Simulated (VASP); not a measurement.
# YSi2Ir2 (P1) in VASP: single point with PBEsol

Aim: the single point of YSi2Ir2 with PBEsol.

Everything below comes from runs of VASP 6.6.1. Logs are shortened: lines on timing, memory, paths and dates and some standing lists are left out, and cuts for length are marked.

## Step 1: The cell of the first run

The typed cell holds 10 atoms: a = 3.992 Å, b = 3.932 Å, c = 9.761 Å, α = 90.68°, β = 89.74°, γ = 89.89°.

## Step 2: Single point, PBEsol

The input, POSCAR:

```
YSi2Ir2
1.0
    3.9924280000      0.0039570000      0.0091000000
    0.0039570000      3.9316620000     -0.0236450000
    0.0217230000     -0.0564420000      9.7606840000
Ir Y Si
4 2 4
Direct
    0.7832060000      0.2699470000      0.0038760000
    0.2424750000      0.7575520000      0.9843100000
    0.2769040000      0.2472640000      0.6185090000
    0.7437550000      0.7622500000      0.3589810000
    0.2116710000      0.2676630000      0.2626240000
    0.7342400000      0.7692910000      0.7554740000
    0.7342720000      0.2628140000      0.5106630000
    0.2147360000      0.7296790000      0.5026090000
    0.2516500000      0.2511460000      0.8424770000
    0.8065830000      0.7739390000      0.1349320000
```

The input, INCAR.step1:

```
SYSTEM = YSi2Ir2
PREC = Accurate
ENCUT = 520
EDIFF = 1E-6
ISMEAR = -1
SIGMA = 0.1
LREAL = .FALSE.
LASPH = .TRUE.
NELM = 100
ALGO = Normal
ISIF = 2
LWAVE = .FALSE.
LCHARG = .TRUE.
LMAXMIX = 4
GGA = PS
NBANDS = 48
```

The input, KPOINTS.step1:

```
Automatic mesh
0
Gamma
  5 5 2
  0 0.5 0
```

The input, INCAR.step2:

```
SYSTEM = YSi2Ir2
PREC = Accurate
ENCUT = 520
EDIFF = 1E-6
ISMEAR = -5
SIGMA = 0.1
LREAL = .FALSE.
LASPH = .TRUE.
NELM = 100
ALGO = Normal
ISIF = 2
LWAVE = .FALSE.
LCHARG = .FALSE.
LMAXMIX = 4
GGA = PS
LORBIT = 10
NEDOS = 1001
ICHARG = 11
```

The input, KPOINTS.step2:

```
Automatic mesh
0
G
  8 8 3
  0 0 0
```

Potentials or basis: VASP PAW PBE potentials, release 64 (Ir, Y_sv, Si).

The run is started by

```bash
> cat potpaw_PBE.64/Ir/POTCAR potpaw_PBE.64/Y_sv/POTCAR potpaw_PBE.64/Si/POTCAR > POTCAR
> cp INCAR.step1 INCAR
> cp KPOINTS.step1 KPOINTS
> mpirun -np 1 vasp_std > vasp.out
> cp INCAR.step2 INCAR
> cp KPOINTS.step2 KPOINTS
> mpirun -np 1 vasp_std > vasp.out
```

OUTCAR:

```text
SYSTEM = YSi2Ir2
   PREC = Accurate
   ENCUT = 520
   EDIFF = 1E-6
   ISMEAR = -5
   LREAL = .FALSE.
   LASPH = .TRUE.
   NELM = 100
   ISIF = 2
   GGA = PS
   LORBIT = 10
   ICHARG = 11

 ion  position               nearest neighbor table
   1  0.783  0.270  0.004-  10 2.35  10 2.35   9 2.44   9 2.65   2 2.66   2 2.73   2 2.89   2 2.96
                             5 3.06   6 3.11   6 3.14   5 3.40
   2  0.242  0.758  0.984-  10 2.27   9 2.40   9 2.41   1 2.66  10 2.70   1 2.73   1 2.89   1 2.96
                             6 2.97   6 3.03   5 3.35   5 3.36
   3  0.277  0.247  0.619-   7 2.10   9 2.19   8 2.23   8 2.33   7 2.41   6 2.95   6 3.05   6 3.17
                             6 3.25   5 3.49
   4  0.744  0.762  0.359-  10 2.20   8 2.35   7 2.45   7 2.47   8 2.53   5 2.84   5 2.89   5 3.03
                             5 3.06   6 3.87
   5  0.212  0.268  0.263-  10 2.81   4 2.84  10 2.86   4 2.89   8 2.95   4 3.03   1 3.06   4 3.06
                             7 3.07   8 3.17   7 3.20  10 3.30  10 3.35   2 3.35   2 3.36   1 3.40
   6  0.734  0.769  0.755-   9 2.82   9 2.93   9 2.94   3 2.95   2 2.97   2 3.03   9 3.03   3 3.05
                             7 3.09   7 3.10   1 3.11   8 3.12   1 3.14   3 3.17   8 3.23   3 3.25
   7  0.734  0.263  0.511-   3 2.10   3 2.41   4 2.45   4 2.47   8 2.66   8 2.77   8 2.84   8 2.95
                             5 3.07   6 3.09   6 3.10   5 3.20
   8  0.215  0.730  0.503-   3 2.23   3 2.33   4 2.35   4 2.53   7 2.66   7 2.77   7 2.84   5 2.95
                             7 2.95   6 3.12   5 3.17   6 3.23
   9  0.252  0.251  0.842-   3 2.19   2 2.40   2 2.41   1 2.44   1 2.65   6 2.82   6 2.93   6 2.94
                             6 3.03
  10  0.807  0.774  0.135-   4 2.20   2 2.27   1 2.35   1 2.35   2 2.70   5 2.81   5 2.86   5 3.30
                             5 3.35   6 3.72

  LATTYP: Found a triclinic cell.
 ALAT       =    12.4618741734
 B/A-ratio  =     0.3155011065
 C/A-ratio  =     0.3203723835
 COS(alpha) =     0.0019838200
 COS(beta)  =     0.0047757105
 COS(gamma) =     0.6217645405

  Lattice vectors:

 A1 = (  -0.0296370000,  -7.8068820000,  -9.7133940000)
 A2 = (  -0.0039570000,  -3.9316620000,   0.0236450000)
 A3 = (  -3.9924280000,  -0.0039570000,  -0.0091000000)

Analysis of symmetry for initial positions (statically):
=====================================================================
 Subroutine PRICEL returns:
 Original cell was already a primitive cell.

 Routine SETGRP: Setting up the symmetry group for a
 triclinic supercell.

 Subroutine GETGRP returns: Found  1 space group operations
 (whereof  1 operations were pure point group operations)
 out of a pool of  2 trial point group operations.

The static configuration has the point symmetry C_1 .

Analysis of symmetry for dynamics (positions and initial velocities):
=====================================================================
 Subroutine PRICEL returns:
 Original cell was already a primitive cell.

 Routine SETGRP: Setting up the symmetry group for a
 triclinic supercell.

 Subroutine GETGRP returns: Found  1 space group operations
 (whereof  1 operations were pure point group operations)
 out of a pool of  2 trial point group operations.

The dynamic configuration has the point symmetry C_1 .

 Subroutine INISYM returns: Found  1 space group operations
 (whereof  1 operations are pure point group operations),
 and found     1 'primitive' translations

----------------------------------------------------------------------------------------

                                     Primitive cell

  volume of cell :     153.2060

  direct lattice vectors                    reciprocal lattice vectors
     3.992428000  0.003957000  0.009100000     0.250475675 -0.000255451 -0.000558926
     0.003957000  3.931662000 -0.023645000    -0.000255451  0.254354469  0.001471395
     0.021723000 -0.056442000  9.760684000    -0.000234140  0.000616405  0.102455922

  length of vectors
     3.992440332  3.931735091  9.760871362     0.250476429  0.254358854  0.102458044

  position of ions in fractional coordinates (direct lattice)
     0.783206000  0.269947000  0.003876000
[... 32 lines left out ...]

  Cartesian coordinates                     Fractional coordinates (reciprocal lattice)
     0.031309459 -0.000031931 -0.000069866     0.125000000 -0.000000000  0.000000000
    -0.000031931  0.031794309  0.000183924    -0.000000000  0.125000000  0.000000000
    -0.000078047  0.000205468  0.034151974    -0.000000000  0.000000000  0.333333333

  Length of vectors
     0.031309554  0.031794857  0.034152681

  Shift w.r.t. Gamma in fractional coordinates (k-lattice)
     0.000000000  0.000000000  0.000000000

 TETIRR: Found    576 inequivalent tetrahedra from     1152

 Subroutine IBZKPT returns following result:
 ===========================================

 Found     98 irreducible k-points:

 Following reciprocal coordinates:
            Coordinates               Weight
  0.000000  0.000000  0.000000      1.000000
  0.125000 -0.000000  0.000000      2.000000
  0.250000 -0.000000  0.000000      2.000000
  0.375000 -0.000000 -0.000000      2.000000
  0.500000 -0.000000  0.000000      1.000000
  0.000000  0.125000  0.000000      2.000000
[... 16 lines left out ...]
  0.125000  0.375000  0.000000      2.000000
  0.250000  0.375000  0.000000      2.000000
 [... further k-points ...]
   k-points           NKPTS =     98   k-points in BZ     NKDIM =     98   number of bands    NBANDS=     44
   number of dos      NEDOS =   1001   number of ions     NIONS =     10
   total plane-waves  NPLWV =  72000
   dimension x,y,z NGX =    30 NGY =   30 NGZ =   80
   dimension x,y,z NGXF=    60 NGYF=   60 NGZF=  160
   ions per type =               4   2   4
   NGX,Y,Z   is equivalent  to a cutoff of  12.49, 12.68, 13.63 a.u.
   NGXF,Y,Z  is equivalent  to a cutoff of  24.98, 25.37, 27.25 a.u.
 SYSTEM =  YSi2Ir2
   PREC   = accura    normal or accurate (medium, high low for compatibility)
   ISTART =      0    job   : 0-new  1-cont  2-samecut
   ICHARG =     11    charge: 1-file 2-atom 10-const
   ISPIN  =      1    spin polarized calculation?
   LNONCOLLINEAR =      F non collinear calculations
   LSORBIT =      F    spin-orbit coupling
   LASPH  =      T    aspherical Exc in radial PAW
   ENCUT  =  520.0 eV  38.22 Ry    6.18 a.u.   7.42  7.31 18.15*2*pi/ulx,y,z
   NELM   =    100;   NELMIN=  2; NELMDL=  0     # of ELM steps
   EDIFF  = 0.1E-05   stopping-criterion for ELM
   LREAL  =      F    real-space projection
[... 7 lines left out ...]
   TEBEG  =    0.0;   TEEND  =   0.0 temperature during run
   PSTRESS=    0.0 pullay stress
   NELECT =      74.0000    total number of electrons
   NUPDOWN=      -1.0000    fix difference up-down
   EMIN   =  10.00;   EMAX   =-10.00  energy-range for DOS
   EFERMI =   0.00;   METHOD = LEGACY
   ISMEAR =    -5;   SIGMA  =   0.10  broadening in eV -4-tet -1-fermi 0-gaus
   EFERMI_NEDOS =   21; number of points for ismear=-14 and -15
   IALGO  =     38    algorithm
   IMIX   =      4    mixing-type and parameters
     AMIX     =   0.40;   BMIX     =  1.00
     AMIX_MAG =   1.60;   BMIX_MAG =  1.00
  volume/ion in A,a.u.               =      15.32       103.39
  Fermi-wavevector in a.u.,A,eV,Ry     =   1.284478  2.427312 22.448046  1.649885
  Thomas-Fermi vector in A             =   2.416670
   LORBIT       =     10    0 simple, 1 ext, 2 COOP (PROOUT), +10 PAW based schemes
   GGA     = PS    functional components
   LHFCALC =     F    Hartree Fock is set to
   AEXX    =    0.0000 exact exchange contribution
   IVDW    =     0    specifies the selected vdW correction
   LEPSILON=     F    determine dielectric tensor
   LRPA    =     F    only Hartree local field effects (RPA)
 non-spin polarized calculation
 Fermi weights with tetrahedron method with Bloechl corrections
  energy-cutoff  :      520.00
  volume of cell :      153.21
 maximum number of plane-waves:      4169
 NGX is ok and might be reduce to    30

 number of electron      74.0000000 magnetization

 Free energy of the ion-electron system (eV)
  ---------------------------------------------------
  ext. energy  EPLUGINS =         0.00000000
  ---------------------------------------------------
  free energy    TOTEN  =       -84.32304766 eV

  energy without entropy =      -84.32304766  energy(sigma->0) =      -84.32304766

 E-fermi :   8.7174     XC(G=0): -12.3216

 val. band max:        8.8264493585   @ k =  -0.1250   0.2500   0.0000
 cond. band min:       8.6640113869   @ k =   0.2500   0.5000   0.0000
 fundamental gap:     -0.1624379716
 Fermi energy:         8.7173834868

 k-point     1 :       0.0000    0.0000    0.0000
  band No.  band energies     occupation
      1     -33.1506      2.00000
      2     -33.0843      2.00000
      3     -13.3807      2.00000
      4     -13.2996      2.00000
      5     -13.2232      2.00000
      6     -13.2036      2.00000
[... 1117 lines left out ...]
     43      11.8214      0.00000
     44      12.5467      0.00000

 [... further k-points ...]
[... 5 lines left out ...]
  --------------------------------------------------------------------------------------
  -------------------------------------------------------------------------------------
  Total       20.3493977     19.8746621     18.7681455      0.2691618     -0.6335609     -5.5542313
  in kB      212.8072266    207.8425997    196.2710180      2.8148048     -6.6255690    -58.0843021
  external PRESSURE =     205.6402814 kB  Pullay stress =       0.0000000 kB

 VOLUME and BASIS-vectors are now :
 -----------------------------------------------------------------------------
  energy-cutoff  :      520.00
  volume of cell :      153.21
      direct lattice vectors                 reciprocal lattice vectors
     3.992428000  0.003957000  0.009100000     0.250475675 -0.000255451 -0.000558926
     0.003957000  3.931662000 -0.023645000    -0.000255451  0.254354469  0.001471395
     0.021723000 -0.056442000  9.760684000    -0.000234140  0.000616405  0.102455922

 POSITION                                       TOTAL-FORCE (eV/Angst)
 -----------------------------------------------------------------------------------
      3.12805      1.06422      0.03858        -2.400167     -0.411572     -0.855994
      0.99244      2.92384      9.59183         3.364127      0.320267      0.252510
      1.11993      0.93834      6.03374        -3.975266     -1.005327      1.165296
      2.98020      2.97959      3.49264        -1.256000      0.034575      2.498111
      0.85185      1.03838      2.55899         1.880147     -0.263217     -0.690008
      2.95086      2.98486      7.36243         0.766649     -0.517371     -0.464701
      2.94366      1.00738      4.98489         3.692081      0.019619     -2.576602
      0.87112      2.84133      4.89051         0.539346      1.439893     -1.131527
      1.02399      0.94087      8.21950         0.063305      0.441319      3.873265
      3.22622      3.03844      1.30607        -2.674221     -0.058186     -2.070350
 -----------------------------------------------------------------------------------
    total drift:                                0.002028     -0.000408     -0.003645

  FREE ENERGIE OF THE ION-ELECTRON SYSTEM (eV)
  ---------------------------------------------------
  free  energy   TOTEN  =       -84.3230476627 eV

  energy  without entropy=      -84.3230476627  energy(sigma->0) =      -84.32304766

 total charge

# of ion       s       p       d       f       tot
--------------------------------------------------
    1        0.690   0.711   7.236   0.000   8.637
    2        0.699   0.724   7.251   0.000   8.675
    3        0.862   0.969   7.572   0.000   9.402
    4        0.826   0.720   7.411   0.000   8.957
    5        2.197   6.456   1.128   0.068   9.850
    6        2.193   6.471   1.160   0.067   9.890
    7        0.744   0.956   0.000   0.000   1.700
    8        0.735   0.947   0.000   0.000   1.682
    9        0.752   0.968   0.000   0.000   1.720
   10        0.760   0.980   0.000   0.000   1.740
--------------------------------------------------
tot         10.457  19.903  31.757   0.135  62.253
```

Wall time 23 min (1 thread of Intel Xeon 8259CL, shared host); peak memory 0.68 GiB.

What came out:

```
Valence electrons inside the program's atomic spheres : Ir 8.64, 8.68, 9.40, 8.96; Y 9.85, 9.89; Si 1.70, 1.68, 1.72, 1.74
```

Caveat: the PAW data sets were made with another functional, which shifts forces and pressure a little; spin-orbit coupling is left out, which moves the levels of the heavy elements.
